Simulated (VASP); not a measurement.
Output of a VASP run:

OUTCAR:
```
 ion  position               nearest neighbor table
   1  0.000  0.000  0.000-   2 2.64   3 2.64   3 2.64   2 2.64   3 2.64   2 2.64
   2  0.333  0.667  0.258-   1 2.64   1 2.64   1 2.64
   3  0.667  0.333  0.742-   1 2.64   1 2.64   1 2.64
  LATTYP: Found a hexagonal cell.
 ALAT       =     3.6643011009
 C/A-ratio  =     1.6773961175
 Subroutine PRICEL returns:
 Original cell was already a primitive cell.
 Subroutine GETGRP returns: Found 12 space group operations
The static configuration has the point symmetry D_3d.
The dynamic configuration has the point symmetry D_3d.
 Subroutine INISYM returns: Found 12 space group operations
 Subroutine IBZKPT returns following result:
 Found     24 irreducible k-points:

 Following reciprocal coordinates:
            Coordinates               Weight
  0.000000  0.000000  0.000000      1.000000
  0.166667  0.000000  0.000000      6.000000
  0.333333  0.000000  0.000000      6.000000
  0.500000  0.000000  0.000000      3.000000
  0.166667  0.166667  0.000000      6.000000
  0.333333  0.166667  0.000000     12.000000
  0.333333  0.333333  0.000000      2.000000
  0.000000  0.000000  0.250000      2.000000
  0.166667  0.000000  0.250000      6.000000
  0.000000  0.166667  0.250000      6.000000
  0.333333  0.000000  0.250000      6.000000
  0.000000  0.333333  0.250000      6.000000
  0.500000  0.000000  0.250000      6.000000
  0.166667  0.166667  0.250000     12.000000
  0.333333  0.166667  0.250000     12.000000
 -0.166667  0.500000  0.250000     12.000000
  0.333333  0.333333  0.250000      4.000000
  0.000000  0.000000  0.500000      1.000000
  0.166667  0.000000  0.500000      6.000000
  0.333333  0.000000  0.500000      6.000000
  0.500000  0.000000  0.500000      3.000000
  0.166667  0.166667  0.500000      6.000000
  0.333333  0.166667  0.500000     12.000000
  0.333333  0.333333  0.500000      2.000000
   k-points           NKPTS =     24   k-points in BZ     NKDIM =     24   number of bands    NBANDS=     16
   number of dos      NEDOS =    301   number of ions     NIONS =      3
   total plane-waves  NPLWV =  37632
   dimension x,y,z NGX =    28 NGY =   28 NGZ =   48
   dimension x,y,z NGXF=    56 NGYF=   56 NGZF=   96
   ions per type =               1   2
   PREC   = accura    normal or accurate (medium, high low for compatibility)
   ISTART =      0    job   : 0-new  1-cont  2-samecut
   ICHARG =      2    charge: 1-file 2-atom 10-const
   ISPIN  =      1    spin polarized calculation?
   LNONCOLLINEAR =      F non collinear calculations
   LSORBIT =      F    spin-orbit coupling
   INIWAV =      1    electr: 0-lowe 1-rand  2-diag
   ENCUT  =  480.0 eV  35.28 Ry    5.94 a.u.   6.55  6.55 10.98*2*pi/ulx,y,z
   NELM   =    100;   NELMIN=  2; NELMDL= -5     # of ELM steps
   EDIFF  = 0.1E-06   stopping-criterion for ELM
   LREAL  =      F    real-space projection
   NLSPLINE    = F    spline interpolate recip. space projectors
   LMAXMIX     =    4 max onsite mixed and CHGCAR
   VOSKOWN=      0    Vosko Wilk Nusair interpolation
   EDIFFG = -.1E-01   stopping-criterion for IOM
   NSW    =     30    number of steps for IOM
   NBLOCK =      1;   KBLOCK =     30    inner block; outer block
   IBRION =      2    ionic relax: 0-MD 1-quasi-New 2-CG
   NFREE  =      1    steps in history (QN), initial steepest desc. (CG)
   ISIF   =      2    stress and relaxation
   ISYM   =      2    0-nonsym 1-usesym 2-fastsym
   TEIN   =    0.0    initial temperature
   TEBEG  =    0.0;   TEEND  =   0.0 temperature during run
   SMASS  =  -3.00    Nose mass-parameter (am)
   PSTRESS=    0.0 pullay stress
   NELECT =      24.0000    total number of electrons
   EFERMI =   0.00;   METHOD = LEGACY
   ISMEAR =     0;   SIGMA  =   0.05  broadening in eV -4-tet -1-fermi 0-gaus
   IALGO  =     38    algorithm
   LDIAG  =      T    sub-space diagonalisation (order eigenvalues)
   IMIX   =      4    mixing-type and parameters
     AMIX     =   0.40;   BMIX     =  1.00
...
```

**OSZICAR**
```
       N       E                     dE             d eps       ncg     rms          rms(c)
DAV:   1     0.165387083153E+03    0.16539E+03   -0.11599E+04   768   0.130E+03
DAV:   2    -0.135627748647E+02   -0.17895E+03   -0.17699E+03  1048   0.299E+02
DAV:   3    -0.219347749047E+02   -0.83720E+01   -0.83607E+01  1288   0.617E+01
DAV:   4    -0.221526999959E+02   -0.21793E+00   -0.21790E+00  1080   0.830E+00
DAV:   5    -0.221552458477E+02   -0.25459E-02   -0.25458E-02  1144   0.777E-01    0.159E+01
DAV:   6    -0.208476888163E+02    0.13076E+01   -0.59522E+00   936   0.135E+01    0.673E+00
DAV:   7    -0.207578218206E+02    0.89867E-01   -0.52637E-01   904   0.428E+00    0.281E+00
DAV:   8    -0.207541186067E+02    0.37032E-02   -0.94916E-02  1088   0.190E+00    0.563E-01
DAV:   9    -0.207536188790E+02    0.49973E-03   -0.13311E-02   912   0.907E-01    0.207E-01
DAV:  10    -0.207536970205E+02   -0.78141E-04   -0.11651E-03  1200   0.250E-01    0.796E-02
DAV:  11    -0.207536783855E+02    0.18635E-04   -0.14832E-04  1000   0.690E-02    0.227E-02
DAV:  12    -0.207536824524E+02   -0.40669E-05   -0.31509E-05  1000   0.413E-02    0.437E-03
DAV:  13    -0.207536822395E+02    0.21284E-06   -0.33643E-06  1088   0.935E-03    0.252E-03
DAV:  14    -0.207536822572E+02   -0.17708E-07   -0.49607E-07   960   0.551E-03
   1 F= -.20753682E+02 E0= -.20753239E+02  d E =-.207537E+02
       N       E                     dE             d eps       ncg     rms          rms(c)
DAV:   1    -0.207642261095E+02   -0.10544E-01   -0.77904E-01   768   0.428E+00    0.522E-01
DAV:   2    -0.207665621157E+02   -0.23360E-02   -0.29489E-02   928   0.878E-01    0.221E-01
DAV:   3    -0.207665013686E+02    0.60747E-04   -0.42834E-04  1008   0.123E-01    0.130E-01
DAV:   4    -0.207664919502E+02    0.94184E-05   -0.14865E-04   888   0.673E-02    0.144E-02
DAV:   5    -0.207664888140E+02    0.31362E-05   -0.18787E-05   936   0.258E-02    0.910E-03
DAV:   6    -0.207664879364E+02    0.87759E-06   -0.33654E-06   880   0.108E-02    0.430E-03
DAV:   7    -0.207664878803E+02    0.56108E-07   -0.41436E-07   912   0.395E-03
   2 F= -.20766488E+02 E0= -.20766109E+02  d E =-.128056E-01
       N       E                     dE             d eps       ncg     rms          rms(c)
DAV:   1    -0.207683112754E+02   -0.18233E-02   -0.60146E-01   768   0.376E+00    0.455E-01
DAV:   2    -0.207700943829E+02   -0.17831E-02   -0.23235E-02   936   0.779E-01    0.193E-01
DAV:   3    -0.207700546196E+02    0.39763E-04   -0.32727E-04   992   0.108E-01    0.115E-01
DAV:   4    -0.207700464001E+02    0.82195E-05   -0.11090E-04   936   0.584E-02    0.116E-02
DAV:   5    -0.207700441264E+02    0.22737E-05   -0.13599E-05   968   0.217E-02    0.729E-03
DAV:   6    -0.207700434921E+02    0.63426E-06   -0.25679E-06   888   0.942E-03    0.367E-03
DAV:   7    -0.207700434356E+02    0.56530E-07   -0.28932E-07   840   0.342E-03
   3 F= -.20770043E+02 E0= -.20769713E+02  d E =-.163612E-01
```

**OUTCAR**
```
------------------------ aborting loop because EDIFF is reached ----------------------------------------
  FORCE on cell =-STRESS in cart. coord.  units (eV):
  Direction    XX          YY          ZZ          XY          YZ          ZX
  --------------------------------------------------------------------------------------
  Total        1.0365869      1.0365870      0.0475532     -0.0000000      0.0000000      0.0000000
  in kB       23.2368144     23.2368176      1.0659840     -0.0000000      0.0000000      0.0000000
  external PRESSURE =      15.8465386 kB  Pullay stress =       0.0000000 kB
  volume of cell :       71.47
      direct lattice vectors                 reciprocal lattice vectors
     1.832150456 -3.173377895  0.000000000     0.272903352 -0.157560813  0.000000000
     1.832150456  3.173377895  0.000000000     0.272903352  0.157560813  0.000000000
     0.000000000  0.000000000  6.146484440     0.000000000  0.000000000  0.162694628
  FREE ENERGIE OF THE ION-ELECTRON SYSTEM (eV)
  ---------------------------------------------------
  free  energy   TOTEN  =       -20.7700434356 eV

  energy  without entropy=      -20.7693827039  energy(sigma->0) =      -20.76971307

 reached required accuracy - stopping structural energy minimisation
```
(Selected blocks of OUTCAR.)

### POSCAR
```
ZrSe2
1
    1.8321504562    -3.1733778949     0.0000000000
    1.8321504562     3.1733778949     0.0000000000
    0.0000000000     0.0000000000     6.1464844399
Zr Se
1 2
Direct
  0.0000000000   0.0000000000   0.0000000000
  0.3333330000   0.6666670000   0.2576312751
  0.6666670000   0.3333330000   0.7423687249
```

Task: Reconstruct the remaining input files.

Result: Several could match; the one computed here: the input of the run itself, PBEsol GGA, plane waves, VASP's PBE PAW potentials (set 64).

KPOINTS:
```
Automatic mesh
0
gamma
 6 6 4
```

### INCAR
```
! general
SYSTEM  = ZrSe2
PREC    = Accurate
ENCUT   = 480
LREAL   = .FALSE.
LASPH   = .TRUE.

! electronic loop
EDIFF   = 1E-7
NELM    = 100
ALGO    = Normal
LMAXMIX = 4

! smearing
ISMEAR  = 0
SIGMA   = 0.05

! functional
GGA     = PS

! ions
IBRION  = 2
NSW     = 30
ISIF    = 2
EDIFFG  = -0.01

! output
LWAVE   = .FALSE.
LCHARG  = .FALSE.
```

POTCAR, in this order: Zr_sv Se (PBE.64 set). Program: vasp_std.

Without a dispersion term in the relaxation, distances and binding between the weakly bound layers, chains or molecules are unreliable, and so is what depends on them.

The compound is ZrSe2 in the 1T layered structure. This cell was strained or had an atom moved on purpose. Symmetry was kept, so distortions that lower it aren't found. The k-mesh is coarse (spacing up to 0.33 per Å, 2π included), so the numbers may not be converged in it.
